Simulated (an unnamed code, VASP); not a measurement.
# Cross-check of Si2O between VASP and the unnamed code, part 3 of 3

Aim: how closely do two programs agree when they are given the same cell, functional and k mesh? Of the first pair: The structure shown is frame 50 of the unnamed code's trajectory.

VASP 6.6.1 and the unnamed code.

So far. Step 6 (VASP: single point, PBEsol, pair 2): The run ends at a pressure of -1.69 GPa, with forces up to 3.8 eV/Å.

### 9. VASP: single point, PBEsol, pair 3

Level of this step: PBEsol; plane waves and PAW (Si, O) (VASP).

The same cell, functional, mesh and smearing now go to VASP, with its own data sets.

INCAR

```
SYSTEM = Si2O
PREC = Accurate
ENCUT = 520
EDIFF = 1E-06
NELM = 120
ISMEAR = -1
SIGMA = 0.1
LREAL = .FALSE.
ALGO = Normal
GGA = PS
NBANDS = 92
LORBIT = 11
LWAVE = .FALSE.
LCHARG = .FALSE.
ISIF = 2
LASPH = .TRUE.
GGA_COMPAT = .FALSE.
EFERMI = MIDGAP
```

POSCAR

```
Si2O
1.0
    8.1669974226      0.0000000000      0.0000000000
    0.0000000000      8.1669974226      0.0000000000
    0.0000000000      0.0000000000      8.1669974226
Si O
20 10
Direct
    0.9983786670      0.5816681155      0.8199855655
    0.1869461836      0.6268854678      0.4321077646
    0.9251931413      0.1597927528      0.7268526844
    0.5414570094      0.8970758310      0.2320066852
    0.3494260929      0.8329847125      0.9155324305
    0.1817524756      0.7843534984      0.6701636742
    0.5095815248      0.4081230626      0.3655835609
    0.0329114316      0.5067804954      0.1159670992
    0.1343782719      0.3432640976      0.8644471933
    0.0429228738      0.0276553996      0.5253801095
    0.8207409227      0.6919763418      0.0514989755
    0.8286631732      0.8555685843      0.2828345450
    0.1700853971      0.0001657375      0.0586969179
    0.8172644920      0.4842310822      0.5371654689
    0.6379514686      0.9270321280      0.5710639735
    0.2849912740      0.9491751496      0.3016342326
    0.5743789005      0.5521258018      0.0231988563
    0.5463230572      0.1837975357      0.5245632854
    0.6408672281      0.7758790253      0.7778212324
    0.8116733307      0.0525592890      0.9511216421
    0.4496996644      0.7262460967      0.0704446163
    0.7930564521      0.2809360505      0.5871482201
    0.4802078165      0.4315829696      0.1704796669
    0.3986315694      0.5258047453      0.4788952166
    0.1898003538      0.5592947767      0.2351991681
    0.9815631141      0.9750396640      0.2071021836
    0.8546434680      0.9482398514      0.4864022595
    0.2041409974      0.1249210631      0.4135810048
    0.0067729910      0.9889786395      0.9472623291
    0.9936087377      0.5231221193      0.4277325949
```

KPOINTS

```
Automatic mesh
0
Gamma
1 1 1
0 0 0
```

PAW data sets: Si and O (PBE family, release 64).

The run is started by

```
$ mpirun -np 4 vasp_gam
```

Output:

```text
[... set-up lines as in an earlier step ...]
 entering main loop
       N       E                     dE             d eps       ncg     rms          rms(c)
DAV:   1     0.103490808965E+04    0.10349E+04   -0.70550E+04   184   0.140E+03
DAV:   2    -0.686465881508E+02   -0.11036E+04   -0.10448E+04   232   0.283E+02
DAV:   3    -0.192825468474E+03   -0.12418E+03   -0.12188E+03   232   0.986E+01
DAV:   4    -0.196466112991E+03   -0.36406E+01   -0.36156E+01   216   0.179E+01
[...]
DAV:  16    -0.181013213574E+03   -0.12225E-04   -0.70435E-05   224   0.327E-02    0.144E-02
DAV:  17    -0.181013222557E+03   -0.89831E-05   -0.24701E-05   208   0.187E-02    0.114E-02
DAV:  18    -0.181013223383E+03   -0.82524E-06   -0.81864E-06   224   0.115E-02
   1 F= -.18101322E+03 E0= -.18086354E+03  d E =-.299367E+00
```

OUTCAR, selected parts (step 9):

```text
  Total      -15.9614795     -8.2583619      5.0611038     -9.8900668     -2.3143234     -4.0653181
  in kB      -46.9457706    -24.2894253     14.8856764    -29.0885822     -6.8068687    -11.9568797
  external PRESSURE =     -18.7831732 kB  Pullay stress =       0.0000000 kB

 POSITION                                       TOTAL-FORCE (eV/Angst)
 -----------------------------------------------------------------------------------
      8.15376      4.75048      6.69682        -0.067532      1.661421     -1.288777
      1.52679      5.11977      3.52902         1.590771     -1.902061     -0.900686
      7.55605      1.30503      5.93620        -0.671282      3.231570      0.062652
      4.42208      7.32642      1.89480         1.789439      0.531564      0.344667
      2.85376      6.80298      7.47715         1.363727      0.044442     -1.746975
      1.48437      6.40581      5.47322        -0.857426      0.008533      0.423467
      4.16175      3.33314      2.98572         0.933533      1.276328      0.350092
      0.26879      4.13887      0.94710         0.230185     -0.834966      0.595486
      1.09747      2.80344      7.05994        -0.362344     -0.800610      0.727792
      0.35055      0.22586      4.29078         3.665108     -0.934828     -0.306560
      6.70299      5.65137      0.42059         1.115623     -1.120802     -0.387784
      6.76769      6.98743      2.30991         0.510228      1.888594     -1.105189
      1.38909      0.00135      0.47938        -0.195984      0.032602      0.863588
      6.67460      3.95471      4.38703        -0.114457      0.419060     -0.500621
[...]
-----------------------------------------------------------------------------------
    total drift:                                0.000731      0.000727     -0.000844

  FREE ENERGIE OF THE ION-ELECTRON SYSTEM (eV)
  ---------------------------------------------------
  free  energy   TOTEN  =      -181.0132233825 eV

  energy  without entropy=     -180.7138561354  energy(sigma->0) =     -180.86353976

[... 2 parts as in an earlier step ...]

[... 1 further part left out ...]
[key lines of the parts left out:]
E-fermi :   4.2335
```

The gap is under twice the smearing width, so the edge states are partly filled and the run can't tell a small gap from a semimetal.

### 10. Side by side

Forces on 10 of the 30 atoms, those with the largest forces and the largest differences (eV/Å; atoms numbered as in POSCAR):

| atom | unnamed code x, y, z | VASP x, y, z |
| --- | --- | --- |
| Si3 | -0.703, 3.253, 0.028 | -0.671, 3.232, 0.063 |
| Si7 | 0.866, 1.360, 0.339 | 0.934, 1.276, 0.350 |
| Si10 | 3.674, -0.925, -0.368 | 3.665, -0.935, -0.307 |
| Si12 | 0.592, 1.957, -1.095 | 0.510, 1.889, -1.105 |
| Si15 | 0.477, 1.265, -2.772 | 0.450, 1.245, -2.762 |
| Si19 | -0.512, -1.153, 2.530 | -0.517, -1.156, 2.527 |
| O24 | -2.508, 0.813, -0.434 | -2.538, 0.871, -0.343 |
| O26 | -0.809, -0.431, 2.955 | -0.736, -0.388, 2.894 |
| O27 | -1.504, -1.895, -1.442 | -1.528, -1.889, -1.401 |
| O29 | 0.152, -0.311, -3.817 | 0.131, -0.316, -3.813 |

The forces differ by 36 meV/Å r.m.s., which is 2.8 % of the r.m.s. force of 1.289 eV/Å (both taken over all components).

### 11. What came out

```yaml
r_m_s_force_difference_single_point_pbesol_pair_1: 3.0 % of the r.m.s. force
r_m_s_force_difference_single_point_pbesol_pair_2: 3.1 % of the r.m.s. force
r_m_s_force_difference_single_point_pbesol_pair_3: 2.8 % of the r.m.s. force
```

**Reading.** The r.m.s. force difference is 3.1 % of the r.m.s. force (single point, PBEsol, pair 2), at about the 3 % picked in this series as the mark of a large difference. What causes the difference of the single point, PBEsol, pair 1 pair stays open here; the unnamed code's own log doubts the convergence of this run. What causes the difference of the single point, PBEsol, pair 2 pair stays open here; the unnamed code's own log doubts the convergence of this run. 6 further pairs of this series are not shown here. Such differences can come from data sets, numerical settings and the points named under the comparisons, not from the functional's error against experiment.

[Lines on the potential files, build, host, timing and source positions are cut from VASP's logs without a mark.]

[Logs are printed without paths, hosts, clocks, repeated set-up lines and the standing remarks that a program may print on its own settings, such as how far it seeks lower states.]

[Hosts, paths, dates, database ids (printed as entryN), source tags and the programs' standing remarks are cut or masked in the printed files.]

[VASP runs that did not converge can be left out without a line of their own.]
